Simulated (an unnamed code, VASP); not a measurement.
# Mo2N in VASP and in the unnamed code

```
CELL_PARAMETERS angstrom
2.77167 0.00000 0.00000
-1.38584 2.40034 0.00000
0.00000 0.00000 30.00000
ATOMIC_POSITIONS crystal
Mo 0.33333 0.66667 0.54701
Mo 0.66667 0.33333 0.45299
N 0.00000 0.00000 0.50000
```

The cell was built by a generator and needn't be a form met in nature.

Alike in both runs: functional PBE; dispersion D3(BJ); k mesh 18 × 18 × 1; occupations gaussian, width 0.1 eV; no spin polarisation.

The unnamed code relaxed the structure, and its values are those at the end. VASP's run is a single point on that final structure, the one shown.

|  | VASP | unnamed code |
| --- | --- | --- |
| version | VASP 6.6.1 | unnamed code |
| potentials or method | VASP PAW PBE potentials, release 64 (Mo_sv, N) | scalar-relativistic, plane waves, PAW |
| plane-wave cutoff (eV) | 520 | 420 |
| valence electrons in the cell | 33 | 33 |

The unnamed code gave:

| Item | Value |
| --- | --- |
| gap on the k mesh at the Fermi level (eV) | none |
| rms of the force components (eV/Å) | 0.000 |
| work function, face that differs most (eV) | 5.09 |

**Question.** Estimate VASP's values.

**Answer.** gap on the k mesh at the Fermi level (eV): none; rms of the force components (eV/Å): 0.021; work function, face that differs most (eV): 5.08.

A gap of «none» marks a metal or a gap that the smearing closes. With one functional, cell and mesh, what is left measures potentials, basis and numerics.

How long it took:

|  | VASP | unnamed code |
| --- | --- | --- |
| wall time | not given | 123 s |
| run on | 1 core | 1 thread |
| processor | Intel Xeon Platinum 8488C (Sapphire Rapids) | Arm Neoverse V1 |
| launch command | `mpirun -np 1 vasp_std > vasp.out` | `dft run input.yaml --threads 1 --pin off --max-ram 3072MiB --backend cpu --events-out ev --progress --plain --runs-dir out` |

Each run was timed once on a shared host, so it is rough. The unnamed code's time covers its whole relaxation, of 9 steps. The unnamed code was a development build. These times show the scale of the cost.
